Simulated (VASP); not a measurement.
All values below come from LDA (Ceperley-Alder, Perdew-Zunger), VASP's LDA PAW potentials (set 64) (plane waves; VASP). Each cell was relaxed at this level, without spin-orbit coupling.

Q: Which of these comes out without a gap?
A. Li2S, Fm-3m (225)
B. La2O3, P-3m1 (164)
C. AlCl3, C2/m (12)
D. Ga, Cmce (64)

A: D, Ga, Cmce (64). The others have gaps of 4.92 eV (AlCl3, C2/m (12)), 3.72 eV (La2O3, P-3m1 (164)), 3.12 eV (Li2S, Fm-3m (225)).
